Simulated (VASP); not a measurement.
A convergence study with VASP on BeTe (zinc blende): one setting is varied, all else stays as given below, so the limit is that of these other settings. Each run relaxes cell and ions from the cell shown.

```yaml
crystal:
  lattice:
    - [0.00000, 2.81500, 2.81500]
    - [2.81500, 0.00000, 2.81500]
    - [2.81500, 2.81500, 0.00000]
  atoms:
    - { symbol: Be, position: [0.00000, 0.00000, 0.00000] }
    - { symbol: Te, position: [0.25000, 0.25000, 0.25000] }
```

Computed with PBE GGA, VASP's PBE PAW potentials (set 64) (plane waves; VASP 6.6.1). The tightest run used: 550 eV cut-off, 12×12×12 Γ-centred mesh, Gaussian smearing of 0.050 eV, potentials Be Te.

Gaps are read on the run's mesh, which can miss a band edge.

```tsv
setting	relaxed volume (Å³/atom)	E (eV/atom)	gap on the mesh (eV)	irreducible k-points
2×2×2 mesh	25.749	-3.0387	2.185	3
3×3×3 mesh	23.395	-3.6565	2.314	4
4×4×4 mesh	22.937	-3.7743	2.029	8
```

Question: These are the cheaper rows. Estimate the results at 12×12×12 mesh, and how far the last row shown lies from them.

Answer: 
```json
[
 {"quantity": "relaxed volume (Å³/atom)", "tightest run": "22.763", "last row shown is off by": "0.173"},
 {"quantity": "E (eV/atom)", "tightest run": "-3.8126", "last row shown is off by": "0.0382"},
 {"quantity": "gap on the mesh (eV)", "tightest run": "2.020", "last row shown is off by": "0.008"}
]
```

The compound is BeTe in the zinc blende structure.
